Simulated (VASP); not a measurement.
Here is the system:

```
CELL_PARAMETERS angstrom
      9.64982     0.00000     0.00000
      0.00000     9.64982     0.00000
      0.00000     0.00000     9.71431
ATOMIC_POSITIONS crystal
  Sn 0.00000 0.00000 0.00000
  Sn 0.25000 0.25000 0.16667
  Sn 0.00000 0.00000 0.33333
  Sn 0.25000 0.25000 0.50000
  Sn 0.00000 0.00000 0.66667
  Sn 0.25000 0.25000 0.83333
  Sn 0.00000 0.50000 0.00000
  Sn 0.25000 0.75000 0.16667
  Sn 0.00000 0.50000 0.33333
  Sn 0.25000 0.75000 0.50000
  Sn 0.00000 0.50000 0.66667
  Sn 0.25000 0.75000 0.83333
  Sn 0.50000 0.00000 0.00000
  Sn 0.75000 0.25000 0.16667
  Sn 0.50000 0.00000 0.33333
  Sn 0.75000 0.25000 0.50000
  Sn 0.50000 0.00000 0.66667
  Sn 0.75000 0.25000 0.83333
  Sn 0.49831 0.49957 0.99587
  Sn 0.75000 0.75000 0.16667
  Sn 0.75000 0.75000 0.50000
  Sn 0.50102 0.49555 0.66942
  Sn 0.75000 0.75000 0.83333
  O  0.15350 0.15350 0.00000
  O  0.40350 0.09650 0.16667
  O  0.09650 0.40350 0.16667
  O  0.34650 0.34650 0.00000
  O  0.15350 0.15350 0.33333
  O  0.40350 0.09650 0.50000
  O  0.09650 0.40350 0.50000
  O  0.34470 0.34225 0.33008
  O  0.15350 0.15350 0.66667
  O  0.40350 0.09650 0.83333
  O  0.09650 0.40350 0.83333
  O  0.34650 0.34650 0.66667
  O  0.15350 0.65350 0.00000
  O  0.09650 0.90350 0.16667
  O  0.34650 0.84650 0.00000
  O  0.15350 0.65350 0.33333
  O  0.40439 0.59355 0.50299
  O  0.09650 0.90350 0.50000
  O  0.34650 0.84650 0.33333
  O  0.15350 0.65350 0.66667
  O  0.40350 0.59650 0.83333
  O  0.09650 0.90350 0.83333
  O  0.34650 0.84650 0.66667
  O  0.65350 0.15350 0.00000
  O  0.90350 0.09650 0.16667
  O  0.59485 0.39971 0.16279
  O  0.84650 0.34650 0.00000
  O  0.65350 0.15350 0.33333
  O  0.90350 0.09650 0.50000
  O  0.59937 0.40861 0.49547
  O  0.84650 0.34650 0.33333
  O  0.65350 0.15350 0.66667
  O  0.90350 0.09650 0.83333
  O  0.59650 0.40350 0.83333
  O  0.84650 0.34650 0.66667
  O  0.65350 0.65350 0.00000
  O  0.90350 0.59650 0.16667
  O  0.59650 0.90350 0.16667
  O  0.84650 0.84650 0.00000
  O  0.65803 0.65436 0.33055
  O  0.90350 0.59650 0.50000
  O  0.59650 0.90350 0.50000
  O  0.84650 0.84650 0.33333
  O  0.65350 0.65350 0.66667
  O  0.90350 0.59650 0.83333
  O  0.59650 0.90350 0.83333
  O  0.84650 0.84650 0.66667
```
Cell charge +2.

Calculation: PBE GGA, VASP's PBE PAW potentials (set 64) (plane waves; VASP). Numerical set-up: PREC = Normal, LREAL = Auto, ISYM = 0, NELECT = 372.0, EDIFF = 1E-5, 400 eV cut-off, 1×1×1 Γ-centred mesh, Gaussian smearing of 0.050 eV, potentials Sn O.

The cell is charged, with a uniform compensating background. The supercell is sampled at Γ alone, which is coarse: total energies, pressure and levels can be off, energies of defects by several tenths of an eV.

The ions are relaxed. What does this cell relax into?

```
CELL_PARAMETERS angstrom
      9.64982     0.00000     0.00000
      0.00000     9.64982     0.00000
      0.00000     0.00000     9.71431
ATOMIC_POSITIONS crystal
  Sn 0.99503 0.00490 0.99868
  Sn 0.25153 0.25050 0.16855
  Sn 0.99234 0.00759 0.33427
  Sn 0.25078 0.25004 0.49928
  Sn 0.00488 0.99500 0.66656
  Sn 0.25011 0.25017 0.83356
  Sn 0.00048 0.49882 0.00044
  Sn 0.23297 0.76690 0.16905
  Sn 0.00010 0.49895 0.33331
  Sn 0.24995 0.74994 0.49973
  Sn 0.00036 0.50075 0.66679
  Sn 0.25412 0.74585 0.83643
  Sn 0.50111 0.99939 0.00047
  Sn 0.74364 0.25626 0.16588
  Sn 0.50096 0.99982 0.33335
  Sn 0.74971 0.25031 0.49836
  Sn 0.49917 0.99961 0.66676
  Sn 0.75317 0.24665 0.83010
  Sn 0.51648 0.48346 0.98794
  Sn 0.74942 0.74838 0.16862
  Sn 0.74985 0.74904 0.49943
  Sn 0.49941 0.50052 0.65675
  Sn 0.74975 0.74986 0.83363
  O  0.15398 0.15436 0.00071
  O  0.40279 0.09539 0.16646
  O  0.09645 0.40214 0.16687
  O  0.34577 0.35223 0.00137
  O  0.15020 0.15112 0.33354
  O  0.40163 0.09382 0.49938
  O  0.09718 0.40369 0.50006
  O  0.34220 0.34716 0.33410
  O  0.15442 0.15162 0.66667
  O  0.40188 0.09511 0.83494
  O  0.09689 0.40314 0.83357
  O  0.34657 0.34572 0.66686
  O  0.16134 0.64786 0.00676
  O  0.08771 0.91214 0.16614
  O  0.35209 0.83848 0.00679
  O  0.15550 0.65227 0.32939
  O  0.39754 0.60144 0.50550
  O  0.09751 0.90241 0.49673
  O  0.34769 0.84428 0.32942
  O  0.15277 0.65403 0.66966
  O  0.40803 0.59182 0.83574
  O  0.09904 0.90084 0.83799
  O  0.34592 0.84714 0.66961
  O  0.65172 0.15444 0.99726
  O  0.89765 0.10215 0.16394
  O  0.59251 0.40703 0.16221
  O  0.84531 0.34828 0.99724
  O  0.65467 0.15141 0.33208
  O  0.90246 0.09743 0.50451
  O  0.60268 0.39972 0.50566
  O  0.84878 0.34503 0.33197
  O  0.65442 0.14939 0.66527
  O  0.90463 0.09526 0.82988
  O  0.60200 0.39786 0.82026
  O  0.85075 0.34536 0.66539
  O  0.64776 0.65404 0.00147
  O  0.90444 0.59705 0.16649
  O  0.59778 0.90342 0.16693
  O  0.84551 0.84588 0.00082
  O  0.65253 0.65779 0.33419
  O  0.90620 0.59837 0.49941
  O  0.59619 0.90274 0.50006
  O  0.84872 0.84968 0.33365
  O  0.65377 0.65374 0.66707
  O  0.90477 0.59806 0.83491
  O  0.59675 0.90304 0.83361
  O  0.84825 0.84548 0.66670
```
Cell charge +2.

How much energy does the relaxation gain?

The energy (σ→0) changes by -16.6 meV/atom, in 23 ionic steps.

The cell is a supercell with a defect, built from SnO2 (rutile): vac_Sn-vac_O, charge +2. The run is not spin-polarised, so no state with unpaired spins was tried.
